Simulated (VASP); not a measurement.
# GaGe: energy along a vibration (SMASS = -2)

GaGe, Imm2 (no. 44), 2 atoms in the cell. LDA, energy along a line of displacements; PAW potentials Ge_d, Ga_d (LDA set).

Mode: optical mode at Gamma along x; Step along the mode (Å): 0.01.

## Input

INCAR:
```
GGA      = CA             # functional
PREC     = Accurate       # precision mode
ENCUT    = 470            # plane-wave cutoff, eV
EDIFF    = 1E-7           # SCF threshold, eV
ALGO     = Normal         # electronic algorithm
LREAL    = False          # projectors in reciprocal space
LASPH    = True           # aspherical terms in the spheres
ISMEAR   = 1              # smearing method
SIGMA    = 0.15           # smearing width, eV
ISYM     = 0            
LWAVE    = False          # write WAVECAR
LCHARG   = False          # write CHGCAR
IBRION   = 0              # ionic algorithm
SMASS    = -2           
POTIM    = 1              # step
NSW      = 9              # ionic steps
NELMIN   = 4            
KPAR     = 2             
```

KPOINTS:
```
Automatic mesh
0
Gamma
  12 12 12
  0 0 0
```

POSCAR:
```
GaGe
1.0
    0.0000000000      2.8978440000      2.8978440000
    2.8978440000      0.0000000000      2.8978440000
    2.8978440000      2.8978440000      0.0000000000
Ge Ga
1 1
Direct
    0.0033803715     -0.0033803715     -0.0033803715
    0.7464786888      0.7535213112      0.7535213112

    0.0048978947   0.0000000000   0.0000000000
   -0.0051021053   0.0000000000   0.0000000000
```

Commands:
```
cat potpaw_LDA.64/Ge_d/POTCAR potpaw_LDA.64/Ga_d/POTCAR > POTCAR
mpirun -np 2 vasp_std > vasp.out
```

## Result

- Harmonic frequency (THz, negative if unstable): 5.11
- Force constant (eV/Å²): 3.80
- Cubic term (eV/Å³): 0.0
- Quartic term (eV/Å⁴): 15

Energy along the mode:

| Displacement (Å) | Energy (meV) |
|---|---|
| -0.040 | 3.077 |
| -0.030 | 1.721 |
| -0.020 | 0.762 |
| -0.010 | 0.190 |
| 0.000 | 0.000 |
| 0.010 | 0.190 |
| 0.020 | 0.762 |
| 0.030 | 1.721 |
| 0.040 | 3.077 |

OSZICAR:
```
N       E                     dE             d eps       ncg     rms          rms(c)
DAV:   1     0.131603703090E+03    0.13160E+03   -0.13987E+04 29726   0.326E+03
DAV:   2     0.673076021751E+01   -0.12487E+03   -0.12355E+03 30710   0.447E+02
DAV:   3    -0.807296009759E+01   -0.14804E+02   -0.14729E+02 35298   0.130E+02
DAV:   4    -0.845580424897E+01   -0.38284E+00   -0.38203E+00 34522   0.220E+01
DAV:   5    -0.846293360562E+01   -0.71294E-02   -0.71284E-02 38194   0.306E+00    0.219E+00
DAV:   6    -0.839877397804E+01    0.64160E-01   -0.95978E-02 36696   0.482E+00    0.122E+00
DAV:   7    -0.837705497771E+01    0.21719E-01   -0.33714E-02 36961   0.223E+00    0.229E-01
DAV:   8    -0.837628504569E+01    0.76993E-03   -0.57947E-03 31111   0.961E-01    0.514E-02
DAV:   9    -0.837630660504E+01   -0.21559E-04   -0.28574E-04 34184   0.238E-01    0.185E-02
DAV:  10    -0.837631132758E+01   -0.47225E-05   -0.21220E-05 33187   0.493E-02    0.716E-03
DAV:  11    -0.837631212360E+01   -0.79601E-06   -0.24474E-06 36424   0.144E-02    0.746E-04
DAV:  12    -0.837631213302E+01   -0.94233E-08   -0.13417E-07 24475   0.402E-03
[... left out ...]
      7 T=  1426. E= -.81943062E+01 F= -.83786276E+01 E0= -.83780405E+01  EK= 0.18432E+00 SP= 0.00E+00 SK= 0.00E+00
      8 T=  1426. E= -.81933468E+01 F= -.83776682E+01 E0= -.83771369E+01  EK= 0.18432E+00 SP= 0.00E+00 SK= 0.00E+00
[... last step whole ...]
       N       E                     dE             d eps       ncg     rms          rms(c)
DAV:   1    -0.837631201398E+01    0.13562E-02   -0.27879E-03 21649   0.781E-01    0.168E-04
DAV:   2    -0.837631215436E+01   -0.14037E-06   -0.20946E-06 22170   0.633E-03    0.990E-05
DAV:   3    -0.837631215840E+01   -0.40473E-08   -0.50729E-08 17666   0.213E-03    0.343E-05
DAV:   4    -0.837631215902E+01   -0.62118E-09   -0.73313E-09 15931   0.112E-03
      9 T=  1426. E= -.81919908E+01 F= -.83763122E+01 E0= -.83758474E+01  EK= 0.18432E+00 SP= 0.00E+00 SK= 0.00E+00
```

Limits: NELMIN = 4 forces that many electronic steps, so a loose EDIFF looks better here than it is.

VASP 6.6.1 took 806 s on 2 cores (Intel Xeon Platinum 8259CL @ 2.50GHz (Skylake/Cascade Lake)), a shared host.
